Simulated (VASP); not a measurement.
All values below come from PBE GGA, VASP's PBE PAW potentials (set 64) (plane waves; VASP 6.6.1).

The input files of a VASP run:

File POSCAR:
```
KF
1
    0.0000000000     2.6750000000     2.6750000000
    2.6750000000     0.0000000000     2.6750000000
    2.6750000000     2.6750000000     0.0000000000
K F
1 1
Direct
  0.0000000000   0.0000000000   0.0000000000
  0.5000000000   0.5000000000   0.5000000000
```

INCAR:
```
! general
SYSTEM = KF
PREC   = Normal
ENCUT  = 500
LREAL  = F
LASPH  = T

! electronic loop
EDIFF  = 1E-8
NELM   = 100
ALGO   = Normal

! smearing
ISMEAR = 0
SIGMA  = 0.01

! functional
GGA    = PE

! output
LWAVE  = T
LCHARG = F
```

KPOINTS:
```
Automatic mesh
0
Gamma
4 4 4
0 0 0
```

POTCAR, in this order: K_sv_GW F_GW_new (PBE.64 set). Program: vasp_std.

Task: Estimate the energy per atom (σ→0) and band gap (on the k-mesh).

Result: 
```json
{
  "energy per atom (σ→0)": "-519.4 kJ/mol-atom",
  "band gap (on the k-mesh)": "6.16 eV"
}
```

**OSZICAR**
```
...
DAV:  11    -0.107658610473E+02   -0.10146E-03   -0.50464E-04   308   0.287E-01    0.429E-02
DAV:  12    -0.107658255298E+02    0.35518E-04   -0.15511E-04   332   0.168E-01    0.430E-03
DAV:  13    -0.107658263038E+02   -0.77401E-06   -0.59988E-06   268   0.287E-02    0.116E-03
DAV:  14    -0.107658262667E+02    0.37122E-07   -0.21808E-07   284   0.640E-03    0.518E-04
DAV:  15    -0.107658263083E+02   -0.41591E-07   -0.56609E-08   300   0.314E-03    0.543E-04
DAV:  16    -0.107658262949E+02    0.13419E-07   -0.94914E-09   188   0.181E-03    0.133E-04
DAV:  17    -0.107658262989E+02   -0.40154E-08   -0.38100E-09   176   0.104E-03
   1 F= -.10765826E+02 E0= -.10765826E+02  d E =-.893194E-48
```

The compound is KF in the rock salt structure. The cell was not relaxed at this level. The k-mesh is coarse (spacing up to 0.51 per Å, 2π included), so the numbers may not be converged in it.
